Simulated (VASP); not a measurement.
A convergence study with VASP on MnCo (space group Pm-3m): one setting is varied, all else stays as given below, so the limit is that of these other settings. Each run relaxes cell and ions from the cell shown. The basis is that of the starting cell, so low cut-offs carry a Pulay error.

```
CELL_PARAMETERS angstrom
      2.85360     0.00000     0.00000
      0.00000     2.85360     0.00000
      0.00000     0.00000     2.85360
ATOMIC_POSITIONS crystal
  Mn 0.00000 0.00000 0.00000
  Co 0.50000 0.50000 0.50000
```

Level of theory: PBEsol GGA, VASP's PBE PAW potentials (set 64) (plane waves; VASP). The tightest run used: 700 eV cut-off, 10×10×10 Γ-centred mesh, first-order Methfessel-Paxton smearing of 0.10 eV, potentials Mn_pv Co.

Other spin orders were not tried in this run.

Problem. The settings run are ENCUT = 250; ENCUT = 300; ENCUT = 350; ENCUT = 400; ENCUT = 450; ENCUT = 500; ENCUT = 550; ENCUT = 600; ENCUT = 650; ENCUT = 700. From which on does the relaxed volume stay within 0.02 Å³/atom of the tightest run?

Solution. From ENCUT = 450 on: it is off by 0.015 there and by no more than 0.02 in any finer run, while ENCUT = 400 is off by 0.048. The run at ENCUT = 250 ended in another magnetic state, with no total moment, so its large difference in volume isn't the basis error alone.
```json
[
 {"setting": "ENCUT = 250", "relaxed volume (Å³/atom)": "10.068", "E (eV/atom)": "-8.4408", "moment (μB)": "0.000", "plane waves": "228", "difference judged (Å³/atom)": "1.025"},
 {"setting": "ENCUT = 300", "relaxed volume (Å³/atom)": "11.077", "E (eV/atom)": "-8.7042", "moment (μB)": "4.010", "plane waves": "292", "difference judged (Å³/atom)": "0.015"},
 {"setting": "ENCUT = 350", "relaxed volume (Å³/atom)": "11.049", "E (eV/atom)": "-8.7018", "moment (μB)": "4.010", "plane waves": "360", "difference judged (Å³/atom)": "0.044"},
 {"setting": "ENCUT = 400", "relaxed volume (Å³/atom)": "11.045", "E (eV/atom)": "-8.6968", "moment (μB)": "4.010", "plane waves": "441", "difference judged (Å³/atom)": "0.048"},
 {"setting": "ENCUT = 450", "relaxed volume (Å³/atom)": "11.077", "E (eV/atom)": "-8.6937", "moment (μB)": "4.012", "plane waves": "518", "difference judged (Å³/atom)": "0.015"},
 {"setting": "ENCUT = 500", "relaxed volume (Å³/atom)": "11.094", "E (eV/atom)": "-8.6928", "moment (μB)": "4.013", "plane waves": "624", "difference judged (Å³/atom)": "0.001"},
 {"setting": "ENCUT = 550", "relaxed volume (Å³/atom)": "11.093", "E (eV/atom)": "-8.6927", "moment (μB)": "4.013", "plane waves": "697", "difference judged (Å³/atom)": "0.000"},
 {"setting": "ENCUT = 600", "relaxed volume (Å³/atom)": "11.089", "E (eV/atom)": "-8.6928", "moment (μB)": "4.013", "plane waves": "804", "difference judged (Å³/atom)": "0.003"},
 {"setting": "ENCUT = 650", "relaxed volume (Å³/atom)": "11.090", "E (eV/atom)": "-8.6929", "moment (μB)": "4.013", "plane waves": "912", "difference judged (Å³/atom)": "0.003"},
 {"setting": "ENCUT = 700", "relaxed volume (Å³/atom)": "11.093", "E (eV/atom)": "-8.6929", "moment (μB)": "4.013", "plane waves": "996", "difference judged (Å³/atom)": "0.000"}
]
```

Left out are rungs that failed or repeat a setting and relaxations that didn't move; long series are thinned to 24 rows.

The structure comes from a computed database's MnCo entry (Pm-3m); how it stands against other phases isn't given here.
